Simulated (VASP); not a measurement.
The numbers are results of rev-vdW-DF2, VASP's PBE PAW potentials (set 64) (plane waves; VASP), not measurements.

A VASP calculation is set up with these files.

File KPOINTS:
```
Regular mesh
0
G
  10 10 7
```

### INCAR
```
SYSTEM = PtTe2
PREC = Accurate
ENCUT = 520
EDIFF = 1E-7
NELM = 100
ALGO = Normal
LREAL = .FALSE.
LASPH = .TRUE.
ISMEAR = -5
GGA = MK
PARAM1 = 0.1234568
PARAM2 = 0.7114
ZAB_VDW = -1.8867
LUSE_VDW = .TRUE.
AGGAC = 0.0
LMAXMIX = 6
LWAVE = .FALSE.
LCHARG = .TRUE.
LORBIT = 11
NEDOS = 601
ISIF = 2
LEFG = .TRUE.
```

File POSCAR:
```
PtTe2
1
    2.0377243103    -3.5294416474     0.0000000000
    2.0377243103     3.5294416474     0.0000000000
    0.0000000000     0.0000000000     5.2086018790
Te Pt
2 1
Direct
  0.3333330000   0.6666670000   0.2625590382
  0.6666670000   0.3333330000   0.7374409618
  0.0000000000   0.0000000000   0.0000000000
```

POTCAR, in this order: Te Pt (PBE.64 set). Program: vasp_std.

Output

OSZICAR:
```
       N       E                     dE             d eps       ncg     rms          rms(c)
DAV:   1     0.115081458696E+03    0.11508E+03   -0.93345E+03  2416   0.124E+03
DAV:   2    -0.401523192959E+01   -0.11910E+03   -0.11674E+03  3121   0.217E+02
DAV:   3    -0.850779159533E+01   -0.44926E+01   -0.44687E+01  3009   0.449E+01
DAV:   4    -0.856765272285E+01   -0.59861E-01   -0.60060E-01  3080   0.557E+00
DAV:   5    -0.856860033044E+01   -0.94761E-03   -0.94991E-03  3023   0.602E-01    0.126E+01
DAV:   6    -0.833011046641E+01    0.23849E+00   -0.25916E+00  2470   0.147E+01    0.860E+00
DAV:   7    -0.820936213902E+01    0.12075E+00   -0.62805E-01  2449   0.809E+00    0.371E+00
DAV:   8    -0.818761721203E+01    0.21745E-01   -0.68256E-02  2582   0.227E+00    0.105E+00
DAV:   9    -0.818661460459E+01    0.10026E-02   -0.91162E-03  2694   0.888E-01    0.462E-01
DAV:  10    -0.818676287090E+01   -0.14827E-03   -0.13386E-03  2757   0.271E-01    0.783E-02
DAV:  11    -0.818681348283E+01   -0.50612E-04   -0.17436E-04  2778   0.115E-01    0.528E-02
DAV:  12    -0.818681283745E+01    0.64538E-06   -0.14714E-05  2813   0.270E-02    0.305E-02
DAV:  13    -0.818679585430E+01    0.16983E-04   -0.32214E-06  2612   0.132E-02    0.759E-03
DAV:  14    -0.818678721246E+01    0.86418E-05   -0.15692E-06  2757   0.112E-02    0.194E-03
DAV:  15    -0.818678611342E+01    0.10990E-05   -0.10142E-07  1382   0.229E-03    0.665E-04
DAV:  16    -0.818678581103E+01    0.30239E-06   -0.14118E-08  1333   0.989E-04    0.448E-04
DAV:  17    -0.818678588661E+01   -0.75579E-07   -0.17596E-09  1263   0.340E-04
   1 F= -.81867859E+01 E0= -.81867859E+01  d E =0.000000E+00
```

OUTCAR:
```
------------------------ aborting loop because EDIFF is reached ----------------------------------------
  FORCE on cell =-STRESS in cart. coord.  units (eV):
  Direction    XX          YY          ZZ          XY          YZ          ZX
  --------------------------------------------------------------------------------------
  Total        0.0106326      0.0106326      0.0869818      0.0000000     -0.0000000      0.0000000
  in kB        0.2273777      0.2273777      1.8601007      0.0000000     -0.0000000      0.0000000
  external PRESSURE =       0.7716187 kB  Pullay stress =       0.0000000 kB
  volume of cell :       74.92
      direct lattice vectors                 reciprocal lattice vectors
     2.037724310 -3.529441647  0.000000000     0.245371760 -0.141665467  0.000000000
     2.037724310  3.529441647  0.000000000     0.245371760  0.141665467  0.000000000
     0.000000000  0.000000000  5.208601879     0.000000000  0.000000000  0.191990101
  FREE ENERGIE OF THE ION-ELECTRON SYSTEM (eV)
  ---------------------------------------------------
  free  energy   TOTEN  =        -8.1867858866 eV

  energy  without entropy=       -8.1867858866  energy(sigma->0) =       -8.18678589

 total charge

# of ion       s       p       d       tot
------------------------------------------
    1        1.401   1.851   0.067   3.319
    2        1.401   1.851   0.067   3.319
    3        0.657   0.595   8.082   9.334
--------------------------------------------------
tot          3.459   4.298   8.216  15.972

 Electric field gradients after diagonalization (V/A^2)
 (convention: |V_zz| > |V_xx| > |V_yy|)
----------------------------------------------------------------------
 ion       V_xx      V_yy      V_zz     asymmetry (V_yy - V_xx)/ V_zz
----------------------------------------------------------------------
   1       1.733     1.732    -3.465       0.000
   2       1.733     1.732    -3.465       0.000
   3     -58.296   -58.296   116.592       0.000
```
(Selected blocks of OUTCAR.)

For a metal the tetrahedron method with Blöchl corrections gives inexact stress and forces.

The compound is PtTe2 in the 1T layered structure. It was relaxed first.
